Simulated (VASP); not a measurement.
Level of theory: PBE GGA, VASP's PBE PAW potentials (set 64) (plane waves; VASP).

VASP ran on this input.

File KPOINTS:
```
Automatic mesh
0
Gamma
5 5 1
0 0 0
```

### POSCAR
```
CaSe(100) slab
1
    4.2175117893     0.0000000000     0.0000000000
    0.0000000000     4.2175117893     0.0000000000
    0.0000000000     0.0000000000    33.0060462931
Ca Se
6 6
Direct
  0.0000000000   0.5000000000   0.2768399755
  0.5000000000   0.0000000000   0.3633731466
  0.0000000000   0.5000000000   0.4550809559
  0.5000000000   0.0000000000   0.5449190441
  0.0000000000   0.5000000000   0.6366268534
  0.5000000000   0.0000000000   0.7231600245
  0.0000000000   0.5000000000   0.3648468402
  0.5000000000   0.0000000000   0.2722743546
  0.0000000000   0.5000000000   0.5455528270
  0.5000000000   0.0000000000   0.4544471730
  0.0000000000   0.5000000000   0.7277256454
  0.5000000000   0.0000000000   0.6351531598
```

**INCAR**
```
ALGO=Normal
DIPOL=0.5 0.5 0.5
EDIFF=1E-6
ENCUT=400
GGA=PE
IDIPOL=3
ISMEAR=0
LASPH=T
LCHARG=F
LDIPOL=T
LMAXMIX=4
LORBIT=11
LREAL=F
LVHAR=T
LWAVE=F
NELM=100
NELMIN=4
PREC=Normal
SIGMA=0.05
SYSTEM=CaSe(100) slab
```

POTCAR, in this order: Ca_sv Se (PBE.64 set). Program: vasp_std. Read from the step before: WAVECAR.

**Question.** What does the run give for the energy per atom (σ→0), band gap (on the k-mesh)?

**Answer.** 
- energy per atom (σ→0): -4.675 eV/atom
- band gap (on the k-mesh): 2.17 eV

File OSZICAR:
```
       N       E                     dE             d eps       ncg     rms          rms(c)
DAV:   1    -0.560979838125E+02   -0.56098E+02   -0.50382E-05  1032   0.529E-02    0.503E-03
DAV:   2    -0.560979830338E+02    0.77870E-06   -0.34075E-05   760   0.282E-02    0.690E-03
DAV:   3    -0.560979823728E+02    0.66101E-06   -0.41578E-06   760   0.658E-03    0.538E-03
DAV:   4    -0.560979811024E+02    0.12704E-05   -0.10629E-06   552   0.717E-03    0.356E-03
DAV:   5    -0.560979803408E+02    0.76163E-06   -0.30371E-06   656   0.995E-03
   1 F= -.56097980E+02 E0= -.56097980E+02  d E =-.930858E-12
```

The cell is a thin slab with vacuum, built from CaSe (rock salt): (100) face.
